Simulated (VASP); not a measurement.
Calculation: PBEsol GGA, VASP's PBE PAW potentials (set 64) (plane waves; VASP).

A VASP calculation is set up with these files.

INCAR:
```
ALGO = Normal
EDIFF = 1E-7
ENCUT = 400
GGA = PS
ISIF = 2
ISMEAR = -5
LASPH = T
LCHARG = T
LMAXMIX = 4
LORBIT = 11
LREAL = F
LWAVE = F
NEDOS = 601
NELM = 100
PREC = Accurate
SYSTEM = SrTe
```

**KPOINTS**
```
Automatic mesh
0
Gamma
8 8 8
0 0 0
```

### POSCAR
```
SrTe
1
    0.0000000000     3.3086566580     3.3086566580
    3.3086566580     0.0000000000     3.3086566580
    3.3086566580     3.3086566580     0.0000000000
Sr Te
1 1
Direct
  0.0000000000   0.0000000000   0.0000000000
  0.5000000000   0.5000000000   0.5000000000
```

POTCAR, in this order: Sr_sv Te (PBE.64 set). Program: vasp_std.

Output

### OSZICAR
```
       N       E                     dE             d eps       ncg     rms          rms(c)
DAV:   1     0.615084988673E+02    0.61508E+02   -0.61726E+03   696   0.952E+02
DAV:   2    -0.488266268880E+01   -0.66391E+02   -0.62511E+02   844   0.186E+02
DAV:   3    -0.878499325782E+01   -0.39023E+01   -0.38827E+01  1012   0.410E+01
DAV:   4    -0.894105258598E+01   -0.15606E+00   -0.15593E+00  1060   0.783E+00
DAV:   5    -0.894303122635E+01   -0.19786E-02   -0.19785E-02   960   0.881E-01    0.166E+01
DAV:   6    -0.884172118859E+01    0.10131E+00   -0.17237E-01   860   0.242E+00    0.992E+00
DAV:   7    -0.883443462270E+01    0.72866E-02   -0.18820E-01   968   0.288E+00    0.825E-01
DAV:   8    -0.883256839095E+01    0.18662E-02   -0.24599E-02   840   0.790E-01    0.265E-01
DAV:   9    -0.883272339136E+01   -0.15500E-03   -0.82991E-04   924   0.230E-01    0.852E-02
DAV:  10    -0.883279675210E+01   -0.73361E-04   -0.78412E-05   908   0.634E-02    0.174E-02
DAV:  11    -0.883280483080E+01   -0.80787E-05   -0.97422E-06   936   0.233E-02    0.217E-02
DAV:  12    -0.883280477360E+01    0.57204E-07   -0.55031E-07   972   0.472E-03
   1 F= -.88328048E+01 E0= -.88328048E+01  d E =0.000000E+00
```

**OUTCAR**
```
------------------------ aborting loop because EDIFF is reached ----------------------------------------
  FORCE on cell =-STRESS in cart. coord.  units (eV):
  Direction    XX          YY          ZZ          XY          YZ          ZX
  --------------------------------------------------------------------------------------
  Total       -0.0232774     -0.0232774     -0.0232774     -0.0000000      0.0000000      0.0000000
  in kB       -0.5148261     -0.5148261     -0.5148261     -0.0000000      0.0000000      0.0000000
  external PRESSURE =      -0.5148261 kB  Pullay stress =       0.0000000 kB
  volume of cell :       72.44
      direct lattice vectors                 reciprocal lattice vectors
     0.000000000  3.308656658  3.308656658    -0.151118732  0.151118732  0.151118732
     3.308656658  0.000000000  3.308656658     0.151118732 -0.151118732  0.151118732
     3.308656658  3.308656658  0.000000000     0.151118732  0.151118732 -0.151118732
 POSITION                                       TOTAL-FORCE (eV/Angst)
 -----------------------------------------------------------------------------------
      0.00000      0.00000      0.00000        -0.000000     -0.000000     -0.000000
      3.30866      3.30866      3.30866         0.000000      0.000000      0.000000
 -----------------------------------------------------------------------------------
    total drift:                                0.000000     -0.000000     -0.000000
  FREE ENERGIE OF THE ION-ELECTRON SYSTEM (eV)
  ---------------------------------------------------
  free  energy   TOTEN  =        -8.8328047736 eV

  energy  without entropy=       -8.8328047736  energy(sigma->0) =       -8.83280477

 total charge

# of ion       s       p       d       tot
------------------------------------------
    1        2.009   5.737   0.198   7.945
    2        1.339   2.146   0.004   3.489
--------------------------------------------------
tot          3.349   7.883   0.203  11.434
```
(Selected blocks of OUTCAR.)

The structure was generated: SrTe was put into the rock salt type (Fm-3m), which need not be its known phase. It was relaxed first, which changed the volume by -22 %.
